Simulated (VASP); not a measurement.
Computed with PBE GGA, VASP's PBE PAW potentials (set 64) (plane waves; VASP 6.6.1).

The input files of a VASP run:

### POSCAR
```
Ni3Si
3.5060050
  1.0000001109   0.0000000000   0.0000000000
  0.0000000000   1.0000001109   0.0000000000
  0.0000000000   0.0000000000   1.0000001109
Si Ni
1 3
direct
  0.0000000000   0.0000000000   0.0000000000
  0.0000000000   0.5000000000   0.5000000000
  0.5000000000   0.0000000000   0.5000000000
  0.5000000000   0.5000000000   0.0000000000
```

KPOINTS:
```
k-points along high-symmetry lines
15
Line-mode
Reciprocal
  0.000000   0.000000   0.000000 ! GAMMA
  0.000000   0.500000   0.000000 ! X

  0.000000   0.500000   0.000000 ! X
  0.500000   0.500000   0.000000 ! M

  0.500000   0.500000   0.000000 ! M
  0.000000   0.000000   0.000000 ! GAMMA

  0.000000   0.000000   0.000000 ! GAMMA
  0.500000   0.500000   0.500000 ! R

  0.500000   0.500000   0.500000 ! R
  0.000000   0.500000   0.000000 ! X

  0.500000   0.500000   0.500000 ! R
  0.500000   0.500000   0.000000 ! M
```

INCAR:
```
! general
SYSTEM   =  Ni3Si
PREC     =  Accurate
ENCUT    =  520
LREAL    =  .FALSE.
LASPH    =  .TRUE.
ICHARG   =  11

! electronic loop
EDIFF    =  1E-7
NELM     =  100
ALGO     =  Normal
LMAXMIX  =  4

! smearing
ISMEAR   =  0
SIGMA    =  0.05

! functional
GGA      =  PE

! output
LWAVE    =  .FALSE.
LCHARG   =  .FALSE.
LORBIT   =  11
```

POTCAR, in this order: Si Ni (PBE.64 set). Program: vasp_std. Read from the step before: CHGCAR.

Output

OSZICAR:
```
       N       E                     dE             d eps       ncg     rms          rms(c)
DAV:   1     0.191904171110E+03    0.19190E+03   -0.16151E+04  3796   0.219E+03
DAV:   2    -0.132235525999E+02   -0.20513E+03   -0.19816E+03  3780   0.368E+02
DAV:   3    -0.224659947703E+02   -0.92424E+01   -0.88395E+01  4103   0.103E+02
DAV:   4    -0.226614505467E+02   -0.19546E+00   -0.19494E+00  4326   0.129E+01
DAV:   5    -0.226683479635E+02   -0.68974E-02   -0.68961E-02  4722   0.228E+00
DAV:   6    -0.226686921784E+02   -0.34421E-03   -0.34421E-03  5216   0.457E-01
DAV:   7    -0.226687008217E+02   -0.86433E-05   -0.86426E-05  4933   0.572E-02
DAV:   8    -0.226687008714E+02   -0.49707E-07   -0.50338E-07  3363   0.458E-03
   1 F= -.22668701E+02 E0= -.22665830E+02  d E =-.574272E-02
```

### OUTCAR
```
 val. band max:       10.6258247877   @ k =   0.1071   0.1071   0.0000

 cond. band min:      10.6418417978   @ k =   0.0714   0.5000   0.0000



 k-point     1 :       0.0000    0.0000    0.0000
  band No.  band energies     occupation
      1      -1.2715      2.00000
      2       5.7918      2.00000
      3       6.6066      2.00000
      4       6.6066      2.00000
      5       7.1290      2.00000
      6       7.1290      2.00000
      7       7.1290      2.00000
      8       9.1108      2.00000
      9       9.1108      2.00000
     10       9.1108      2.00000
     11       9.7707      2.00000
     12       9.7707      2.00000
     13       9.7707      2.00000
     14      10.0397      2.00000
     15      10.0397      2.00000
     16      10.3576      2.00000
     17      10.6925      0.07876
     18      10.6925      0.07876
     19      10.6925      0.07876
     20      15.4833      0.00000
     21      16.9830      0.00000

 k-point     2 :       0.0000    0.0357    0.0000
  band No.  band energies     occupation
      1      -1.2565      2.00000
      2       5.7960      2.00000
      3       6.5848      2.00000
      4       6.6173      2.00000
      5       7.1278      2.00000
      6       7.1278      2.00000
      7       7.1334      2.00000
      8       9.0716      2.00000
      9       9.0716      2.00000
     10       9.1060      2.00000
     11       9.7093      2.00000
     12       9.7963      2.00000
     13       9.7963      2.00000
     14      10.0400      2.00000
     15      10.0505      2.00000
     16      10.3515      2.00000
     17      10.6925      0.07865
     18      10.7196      0.01160
     19      10.7196      0.01160
     20      15.5272      0.00000
     21      16.9828      0.00000

 k-point     3 :       0.0000    0.0714    0.0000
  band No.  band energies     occupation
      1      -1.2117      2.00000
      2       5.8060      2.00000
      3       6.5201      2.00000
      4       6.6491      2.00000
...
```

The density is held fixed in this step and the k-points lie only along symmetry lines, not on a full mesh, so its total energy and stress have no physical meaning. Its Fermi level and occupations also come from these lines alone.

The compound is Ni3Si in the L1_2 structure. It was relaxed first. The run is not spin-polarised, so no magnetic state was tried. The result is a metal: the "val. band max" and "cond. band min" lines only give the sampled levels nearest the Fermi level on either side, not the edges of a gap.
